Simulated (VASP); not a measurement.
CaMg:

```xyz
2
Lattice="0.0000 2.6740 2.6740 2.6740 0.0000 2.6740 2.6740 2.6740 0.0000" Properties=species:S:1:pos:R:3 pbc="T T T"
Ca    2.6740    2.6740    2.6740
Mg    0.0000    0.0000    0.0000
```

The cell was built by a generator and needn't be a form met in nature.

```yaml
Program: VASP 6.6.1
Task: relaxation of cell and atoms
Functional: PBE
Potentials_or_basis: VASP PAW PBE potentials, release 64 (Ca_sv, Mg)
Cutoff: 600 eV
k_mesh: 9 × 9 × 9
Occupations: methfessel-paxton, width 0.1 eV
Spin: no spin polarisation
```

At the start: pressure 35.2 GPa; volume 19.12 Å³/atom.

Q: Where does the relaxation end?

A: Over 5 steps the energy falls by 1150.4 meV/atom and the volume is 36.02 Å³/atom (+88.4 %); space group Fm-3m (No. 225, to 0.05 Å).

The path:
```
step  energy change (eV)  largest force (eV/Å)  pressure (GPa)  volume (Å³)
   1              0.0000                0.0000           35.25        38.24
   2             -2.2747                0.0000            1.65        66.56
   3             -2.2962                0.0000            0.64        69.60
   4             -2.2889                0.0000           -0.92        75.94
   5             -2.3007                0.0000           -0.02        72.04
```

Final structure:
```cif
data_structure
_symmetry_space_group_name_H-M 'P 1'
_symmetry_Int_Tables_number 1
_cell_length_a 4.6705
_cell_length_b 4.6705
_cell_length_c 4.6705
_cell_angle_alpha 60.000
_cell_angle_beta 60.000
_cell_angle_gamma 60.000
_cell_volume 72.04
loop_
_atom_site_label
_atom_site_type_symbol
_atom_site_fract_x
_atom_site_fract_y
_atom_site_fract_z
_atom_site_occupancy
Ca1 Ca 0.50000 0.50000 0.50000 1
Mg1 Mg 0.00000 0.00000 0.00000 1
```

Caveat: the volume moved by over 15 % at a fixed basis, so the end points are rough.

Cost: the PBE cell relaxation behind this (2 atoms in its input) took 38 s on one MPI rank of Intel Xeon 6975P-C (Granite Rapids). Command: `mpirun -np 1 vasp_std > vasp.out`. The host was shared with other jobs.
